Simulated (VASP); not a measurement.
Calculation: exact exchange on PBE orbitals, VASP's PBE PAW potentials (set 64) (plane waves; VASP 6.6.1).

A VASP calculation is set up with these files.

**KPOINTS**
```
Automatic mesh
0
Gamma
4 4 4
0 0 0
```

### INCAR
```
AEXX = 1.0
AGGAC = 0.0
ALDAC = 0.0
ALGO = Eigenval
EDIFF = 1E-8
ENCUT = 500
GGA = PE
ISMEAR = 0
ISYM = 3
LASPH = .TRUE.
LCHARG = .FALSE.
LHFCALC = .TRUE.
LREAL = .FALSE.
LWAVE = .FALSE.
NELM = 1
PREC = Normal
PRECFOCK = Normal
SIGMA = 0.01
SYSTEM = BAs
```

### POSCAR
```
BAs
1.0
  0.0000000000   2.4521060000   2.4521060000
  2.4521060000   0.0000000000   2.4521060000
  2.4521060000   2.4521060000   0.0000000000
B As
1 1
Cart
  0.0000000000   0.0000000000   0.0000000000
  1.2260530000   1.2260530000   1.2260530000
```

POTCAR, in this order: B_GW As_GW (PBE.64 set). Program: vasp_std. Read from the step before: WAVECAR.

What VASP printed:

File OUTCAR:
```
 ion  position               nearest neighbor table
   1  0.000  0.000  0.000-   2 2.12   2 2.12   2 2.12   2 2.12
   2  0.250  0.250  0.250-   1 2.12   1 2.12   1 2.12   1 2.12
  LATTYP: Found a face centered cubic cell.
 ALAT       =     4.9042120000
 Subroutine PRICEL returns:
 Original cell was already a primitive cell.
 Subroutine GETGRP returns: Found 24 space group operations
The static configuration has the point symmetry T_d .
The dynamic configuration has the point symmetry T_d .
 Subroutine INISYM returns: Found 24 space group operations
 Subroutine IBZKPT returns following result:
 Found      8 irreducible k-points:

 Following reciprocal coordinates:
            Coordinates               Weight
  0.000000  0.000000  0.000000      1.000000
  0.250000  0.000000  0.000000      8.000000
  0.500000  0.000000  0.000000      4.000000
  0.250000  0.250000  0.000000      6.000000
  0.500000  0.250000  0.000000     24.000000
 -0.250000  0.250000  0.000000     12.000000
  0.500000  0.500000  0.000000      3.000000
 -0.250000  0.500000  0.250000      6.000000
 Subroutine IBZKPT_HF returns following result:
...
```

File OSZICAR:
```
       N       E                     dE             d eps       ncg     rms          rms(c)
EIG:   1    -0.189934377290E+02   -0.18993E+02    0.00000E+00     0   0.000E+00
   1 F= -.18993438E+02 E0= -.18993438E+02  d E =-.157102E-56
```

### OUTCAR
```
------------------------ aborting loop because EDIFF is reached ----------------------------------------
  volume of cell :       29.49
      direct lattice vectors                 reciprocal lattice vectors
     0.000000000  2.452106000  2.452106000    -0.203906356  0.203906356  0.203906356
     2.452106000  0.000000000  2.452106000     0.203906356 -0.203906356  0.203906356
     2.452106000  2.452106000  0.000000000     0.203906356  0.203906356 -0.203906356
  FREE ENERGIE OF THE ION-ELECTRON SYSTEM (eV)
  ---------------------------------------------------
  free  energy   TOTEN  =       -18.9934377290 eV

  energy  without entropy=      -18.9934377290  energy(sigma->0) =      -18.99343773

  exchange ACFDT corr.  =         0.00000000  see jH, gK, PRB 81, 115126
```
(Selected blocks of OUTCAR.)

OUTCAR:
```
 val. band max:        3.6839194650   @ k =   0.0000   0.0000   0.0000

 cond. band min:      11.0524131055   @ k =   0.5000   0.5000   0.0000


 Fermi energy:         5.4680184013

 k-point     1 :       0.0000    0.0000    0.0000
  band No.  band energies     occupation
      1     -17.1029      2.00000
      2       3.6839      2.00000
      3       3.6839      2.00000
      4       3.6839      2.00000
      5      13.3034      0.00000
      6      13.3034      0.00000
      7      13.3034      0.00000
      8      14.8513      0.00000

 k-point     2 :       0.2500    0.0000    0.0000
  band No.  band energies     occupation
      1     -15.7911      2.00000
      2      -2.7665      2.00000
      3       2.2990      2.00000
      4       2.2990      2.00000
      5      12.9334      0.00000
      6      15.0157      0.00000
      7      15.0157      0.00000
      8      19.1145      0.00000

 k-point     3 :       0.5000    0.0000    0.0000
  band No.  band energies     occupation
      1     -13.3520      2.00000
      2      -8.0883      2.00000
      3       1.3314      2.00000
      4       1.3314      2.00000
      5      12.3999      0.00000
      6      15.2276      0.00000
      7      15.2276      0.00000
      8      20.3819      0.00000

 k-point     4 :       0.2500    0.2500    0.0000
  band No.  band energies     occupation
      1     -15.3316      2.00000
      2      -1.8822      2.00000
      3       0.3389      2.00000
      4       0.3389      2.00000
      5      11.3570      0.00000
      6      14.9217      0.00000
      7      18.4094      0.00000
      8      18.4094      0.00000

 k-point     5 :       0.5000    0.2500    0.0000
  band No.  band energies     occupation
      1     -12.7706      2.00000
      2      -6.8540      2.00000
      3      -2.2401      2.00000
      4      -0.3535      2.00000
      5      12.2818      0.00000
      6      16.7541      0.00000
      7      18.3150      0.00000
...
```

This step holds no correlation energy: it gives the Hartree–Fock energy and band energies evaluated on fixed PBE orbitals.

The compound is BAs in the zinc blende structure. This cell is one point of a volume scan, at 1.08 of the reference volume. The k-mesh is coarse (spacing up to 0.55 per Å, 2π included), so the numbers may not be converged in it.
